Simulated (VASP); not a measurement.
A cell of NiSb (NiAs type) near equilibrium:

```
NiSb
1.0
    1.98564    -3.43924     0.00000
    1.98564     3.43924     0.00000
    0.00000     0.00000     5.16129
Ni Sb
2 2
Cartesian
  0.00000   0.00000   2.58064
  0.00000   0.00000   0.00000
  1.98564   1.14641   1.29032
  1.98564  -1.14641   3.87097
```

Calculation: PBE GGA, VASP's PBE PAW potentials (set 64) (plane waves; VASP).

| run | ΔE (meV/atom) | σxx | σyy | σzz | largest shear component, with its sign (GPa) | largest force (eV/Å) |
|---|---|---|---|---|---|---|
| as it is | 0.0 | 0.12 | 0.12 | 0.22 | 0.00 | 0.000 |
| after one change | 7.6 | 1.54 | -0.83 | 0.65 | 0.00 | 0.582 |
Stress is in GPa, positive when the cell is compressed.

Problem. Which change was made?
A) uniaxial strain of -3.0 % along z
B) atom 4 (Sb) moved by 0.100 Å along y
C) atom 4 (Sb) moved by -0.200 Å along z
D) atom 2 (Ni) moved by 0.025 Å along z

Solution. B, atom 4 (Sb) moved by 0.100 Å along y

The compound is NiSb in the NiAs type structure. The run is not spin-polarised, so no magnetic state was tried.
